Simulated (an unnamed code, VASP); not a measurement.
# Cross-check of PtSe2 between VASP and the unnamed code, part 2 of 2

Aim: how closely do two programs agree when they are given the same cell, functional and k mesh? Of the first pair: The structure shown is the start of the unnamed-code relaxation below; VASP solves that cell, so the two are compared at the walk's first step.

VASP 6.6.1 and the unnamed code.

So far: Set-up; the unnamed code: relaxation, r2SCAN with D3(BJ); VASP: single point, r2SCAN with D3(BJ), start cell, pair 1.

**3. VASP: single point, r2SCAN with D3(BJ), start cell, pair 1 (continued)**

Level of this step: r2SCAN with D3(BJ); plane waves and PAW (Se, Pt) (VASP).

Numbers of over 12 decimals in the logs are rounded to 6 here.

From OUTCAR (step 3):

```text
ion  position               nearest neighbor table
   1  0.333  0.667  0.000-   3 2.58   3 2.58   3 2.58
   2  0.667  0.333  0.512-   3 2.58   3 2.58   3 2.58
   3  0.000  0.000  0.256-   2 2.58   1 2.58   2 2.58   1 2.58   2 2.58   1 2.58

  LATTYP: Found a hexagonal cell.
 ALAT       =     3.8500000000
 C/A-ratio  =     1.3194805195

 Subroutine GETGRP returns: Found 12 space group operations
 (whereof  6 operations were pure point group operations)

The static configuration has the point symmetry C_3v.
 The point group associated with its full space group is D_3d.

 Found     50 irreducible k-points:

   k-points           NKPTS =     50   k-points in BZ     NKDIM =     50   number of bands    NBANDS=     17

   dimension x,y,z NGX =    28 NGY =   28 NGZ =   36
   dimension x,y,z NGXF=    56 NGYF=   56 NGZF=   72

   ENCUT  =  440.0 eV  32.34 Ry    5.69 a.u.   6.58  6.58  8.69*2*pi/ulx,y,z

   NELECT =      22.0000    total number of electrons

 k-points in reciprocal lattice and weights: Automatic mesh
   0.00000000  0.00000000  0.00000000       0.003
   0.12500000  0.00000000  0.00000000       0.016
   0.25000000  0.00000000  0.00000000       0.016
   0.37500000  0.00000000  0.00000000       0.016
   0.50000000  0.00000000  0.00000000       0.008
   0.12500000  0.12500000  0.00000000       0.016
   0.25000000  0.12500000  0.00000000       0.031
   0.37500000  0.12500000  0.00000000       0.031
   0.25000000  0.25000000  0.00000000       0.016
[...]
0.25000000  0.25000000  0.50000000       0.016
   0.37500000  0.25000000  0.50000000       0.016

 average (electrostatic) potential at core
       1 -58.0848       2 -58.0848       3 -74.8872

 E-fermi :   5.4600

 k-point     1 :       0.0000    0.0000    0.0000
  band No.  band energies     occupation
    ...
      6       1.6139      2.00000
      7       1.6139      2.00000
      8       2.8685      2.00000
      9       4.2607      2.00000
     10       4.2607      2.00000
     11       5.8247      0.00000
     12       6.5879      0.00000
     13       6.5879      0.00000
     14       9.4465      0.00000
     15       9.4598      0.00000
    ...

 k-point     2 :       0.1250    0.0000    0.0000
  band No.  band energies     occupation
    ...
      7       1.5041      2.00000
      8       2.5331      2.00000
      9       3.7585      2.00000
     10       4.0711      2.00000
     11       5.1737      2.00000
     12       6.6928      0.00000
     13       6.7224      0.00000
     14      10.2768      0.00000
     15      10.3428      0.00000
     16      12.5672      0.00000
    ...

 k-point     3 :       0.2500    0.0000    0.0000
  band No.  band energies     occupation
    ...
      7       1.3368      2.00000
      8       2.0485      2.00000
      9       3.2596      2.00000
     10       3.4981      2.00000
     11       4.0741      2.00000
     12       6.6881      0.00000
     13       7.0274      0.00000
     14      10.4583      0.00000
     15      11.7561      0.00000
     16      13.3488      0.00000
    ...

 Edisp (eV)   -0.62553

  Total      -3.56199    -3.56199    -1.98958    -0.00000    -0.00000     0.00000
  in kB     -87.51601   -87.51602   -48.88277    -0.00000    -0.00000     0.00000
  external pressure =      -74.64 kB  Pullay stress =        0.00 kB

  energy-cutoff  :      440.00
  volume of cell :       65.21
      direct lattice vectors                 reciprocal lattice vectors
     3.850000000  0.000000000  0.000000000     0.259740260  0.149961100  0.000000000
    -1.925000000  3.334198000  0.000000000     0.000000000  0.299922200  0.000000000
     0.000000000  0.000000000  5.080000000     0.000000000  0.000000000  0.196850394

 POSITION                                       TOTAL-FORCE (eV/Angst)
 -----------------------------------------------------------------------------------
      0.00000      2.22280      0.00000        -0.000000      0.000000      0.635303
      1.92500      1.11140      2.60000         0.000000     -0.000000     -0.635303
      0.00000      0.00000      1.30000        -0.000000      0.000000     -0.000000
 -----------------------------------------------------------------------------------
    total drift:                               -0.000000     -0.000000      0.000010

  FREE ENERGIE OF THE ION-ELECTRON SYSTEM (eV)
  ---------------------------------------------------
  free  energy   TOTEN  =       -81.9987053901 eV

  energy  without entropy=      -81.9985374712  energy(sigma->0) =      -81.99862143

 total charge
# of ion       s       p       d       tot
------------------------------------------
    1        1.487   2.234   0.055   3.776
    2        1.487   2.234   0.055   3.776
    3        0.635   0.604   7.948   9.187
--------------------------------------------------
tot          3.609   5.071   8.058  16.738

[... 3 further parts left out ...]
```

The run ends at a pressure of -7.46 GPa, with forces up to 0.64 eV/Å.

**4. Comparison**

Known differences besides the potentials themselves: VASP keeps PBE cores, the unnamed code makes them for the functional; fixed occupations in the unnamed code, narrow Gaussian smearing in VASP; the data sets hold 50 valence electrons in the unnamed code (on its default PAW (the set named soft_2) files) and 22 in VASP; the cutoff is 500 eV in the unnamed code and 440 eV in VASP. Total energies have different zeros and are not compared.

Forces (eV/Å; atoms numbered as in POSCAR):

| atom | unnamed code x, y, z | VASP x, y, z |
| --- | --- | --- |
| Se1 | 0.000, 0.000, 0.670 | 0.000, 0.000, 0.635 |
| Se2 | 0.000, 0.000, -0.670 | 0.000, 0.000, -0.635 |
| Pt3 | 0.000, 0.000, 0.000 | 0.000, 0.000, 0.000 |

The forces differ by 16 meV/Å r.m.s., which is 5.5 % of the r.m.s. force of 0.299 eV/Å (both taken over all components).

**5. The unnamed code: relaxation, r2SCAN with D3(BJ)**

This run makes the geometry at which the two programs are then compared. The cell compared in this pair holds 63.13 Å³, against 65.21 Å³ for the pair before.

The structure compared here is the end of the unnamed-code relaxation.

This is the run of step 2 again, met here at its other cell.

**6. VASP: single point, r2SCAN with D3(BJ), cell relaxed in part, pair 2**

The same cell, functional and mesh now go to VASP, with its own data sets.

Contents of INCAR:

```
SYSTEM = PtSe2
PREC = Accurate
ENCUT = 550
EDIFF = 1E-06
NELM = 120
ISMEAR = 0
SIGMA = 0.01
LREAL = .FALSE.
ALGO = Normal
METAGGA = R2SCAN
IVDW = 12
VDW_S6 = 1
VDW_S8 = 0.78981345
VDW_A1 = 0.49484001
VDW_A2 = 5.73083694
LASPH = .TRUE.
NBANDS = 17
LORBIT = 11
LWAVE = .FALSE.
LCHARG = .FALSE.
ISIF = 2
GGA_COMPAT = .FALSE.
LMIXTAU = .TRUE.
KPAR = 2
```

Contents of POSCAR:

```
PtSe2
1.0
    3.8500000000      0.0000000000      0.0000000000
   -1.9250000000      3.3341978046      0.0000000000
    0.0000000000      0.0000000000      4.9178168002
Se Pt
2 1
Direct
    0.3333333333      0.6666666667      0.0051910109
    0.6666666667      0.3333333333      0.5066200127
    0.0000000000      0.0000000000      0.2559055118
```

Contents of KPOINTS:

```
Automatic mesh
0
Gamma
8 8 6
0 0 0
```

Potentials, in the order of the species: Se and Pt (PBE family, release 64).

The run is started by

```sh
$ mpirun -np 2 vasp_std
```

Output:

```text
[banner, memory and clock lines left out]
running    2 mpi-ranks, on    1 nodes
[...]
[... a notice as in an earlier step ...]

 LDA part: xc-table for (None), standard interpolation
 POSCAR, INCAR and KPOINTS ok, starting setup
[...]
entering main loop
       N       E                     dE             d eps       ncg     rms          rms(c)
DAV:   1     0.432064460202E+02    0.43206E+02   -0.10899E+04  1700   0.124E+03
DAV:   2    -0.822521207498E+02   -0.12546E+03   -0.12224E+03  2106   0.222E+02
DAV:   3    -0.875541673644E+02   -0.53020E+01   -0.52662E+01  2058   0.471E+01
DAV:   4    -0.875935943479E+02   -0.39427E-01   -0.39414E-01  2171   0.438E+00
[...]
DAV:  14    -0.814012412540E+02   -0.82572E-05   -0.20661E-05  2006   0.347E-02    0.434E-03
DAV:  15    -0.814012483404E+02   -0.70865E-05   -0.66528E-06  1769   0.278E-02    0.143E-03
DAV:  16    -0.814012491051E+02   -0.76468E-06   -0.64975E-07  1113   0.806E-03
   1 F= -.82048060E+02 E0= -.82048027E+02  d E =-.665883E-04
```

OUTCAR, selected parts (step 6):

```text
 Edisp (eV)   -0.64681

  Total      -2.17299    -2.17299    -0.10053     0.00000     0.00000     0.00000
  in kB     -55.14990   -55.14990    -2.55130     0.00000     0.00000     0.00000
  external pressure =      -37.62 kB  Pullay stress =        0.00 kB

 POSITION                                       TOTAL-FORCE (eV/Angst)
 -----------------------------------------------------------------------------------
     -0.00000      2.22280      0.02553         0.000000     -0.000000     -0.067119
      1.92500      1.11140      2.49146        -0.000000      0.000000      0.067119
      0.00000      0.00000      1.25850         0.000000      0.000000     -0.000000
 -----------------------------------------------------------------------------------
    total drift:                                0.000000      0.000000     -0.000002

  FREE ENERGIE OF THE ION-ELECTRON SYSTEM (eV)
  ---------------------------------------------------
  free  energy   TOTEN  =       -82.0480601487 eV

  energy  without entropy=      -82.0479935604  energy(sigma->0) =      -82.04802685

[... 1 part as in an earlier step ...]

[... 2 further parts left out ...]
[key lines of the parts left out:]
E-fermi :   5.9329
```

The run ends at a pressure of -3.76 GPa, with forces up to 0.067 eV/Å.

**7. Differences**

What differs besides the data sets and the points named for the pairs above, as far as they apply: the data sets hold 50 valence electrons in the unnamed code (on its default PAW (the set named soft_2) files) and 22 in VASP; the cutoff is 500 eV in the unnamed code and 550 eV in VASP; the unnamed code's pressure holds a Pulay correction, VASP's none. Total energies have different zeros and are not compared.

Both answers:

| quantity | unnamed code | VASP | difference |
| --- | --- | --- | --- |
| pressure (GPa) | -3.76 | -3.76 | 0.00 |

Forces (eV/Å; atoms numbered as in POSCAR):

| atom | unnamed code x, y, z | VASP x, y, z |
| --- | --- | --- |
| Se1 | 0.000, 0.000, -0.002 | 0.000, 0.000, -0.067 |
| Se2 | 0.000, 0.000, 0.002 | 0.000, 0.000, 0.067 |
| Pt3 | 0.000, 0.000, 0.000 | 0.000, 0.000, 0.000 |

The forces differ by 31 meV/Å r.m.s., where the r.m.s. force is 0.001 eV/Å in the unnamed code and 0.032 eV/Å in VASP: the atoms lie near their places of rest in the unnamed code, so a percentage would say little (all taken over all components).

**8. Summary of results**

```yaml
r_m_s_force_difference_single_point_r2scan_with_d3_bj_start_cell_pair_1: 5.5 % of the r.m.s. force
r_m_s_force_difference_single_point_r2scan_with_d3_bj_cell_relaxed_in_part_pair_2: 31 meV/Å
```

In words: The r.m.s. force difference is 31 meV/Å (single point, r2SCAN with D3(BJ), cell relaxed in part, pair 2), beyond the 12 meV/Å picked in this series as the mark of a large difference. The data sets hold unlike numbers of valence electrons (50 in the unnamed code and 22 in VASP), so part of the differences may come from the potentials. What causes the difference of the single point, r2SCAN with D3(BJ), start cell, pair 1 pair stays open here. What causes the difference of the single point, r2SCAN with D3(BJ), cell relaxed in part, pair 2 pair stays open here. How closely two codes agree says nothing of how well the functional describes the real material.

[Lines on the potential files, build, host, timing and source positions are cut from VASP's logs without a mark.]

[Logs are printed without paths, hosts, clocks, repeated set-up lines and the standing remarks that a program may print on its own settings, such as how far it seeks lower states.]

[Hosts, paths, dates, database ids (printed as entryN), source tags and the programs' standing remarks are cut or masked in the printed files.]

[VASP runs that did not converge can be left out without a line of their own.]
